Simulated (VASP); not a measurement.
```
CELL_PARAMETERS angstrom
      0.00000     2.48066     2.48066
      2.48066     0.00000     2.48066
      2.48066     2.48066     0.00000
ATOMIC_POSITIONS crystal
  Eu 0.00000 0.00000 0.00000
  O  0.50000 0.50000 0.50000
```

Method: vdW-DF-cx, VASP's PBE PAW potentials (set 64) (plane waves; VASP). Numerical set-up: 520 eV cut-off, 9×9×9 Γ-centred mesh, Gaussian smearing of 0.050 eV, potentials Eu_2 O.

The 4f electrons are frozen in the core of the lanthanide potential, so 4f levels, which can set the real gap, and their magnetism are missing.

Q: Give the stress tensor in GPa (positive for a compressed cell).

A: 
```
-3.48   0.00   0.00
 0.00  -3.48   0.00
 0.00   0.00  -3.48
```
The pressure is its mean diagonal, -3.48 GPa.

The compound is EuO in the rock salt structure. This cell is one point of a volume scan, at 1.03 of the reference volume.
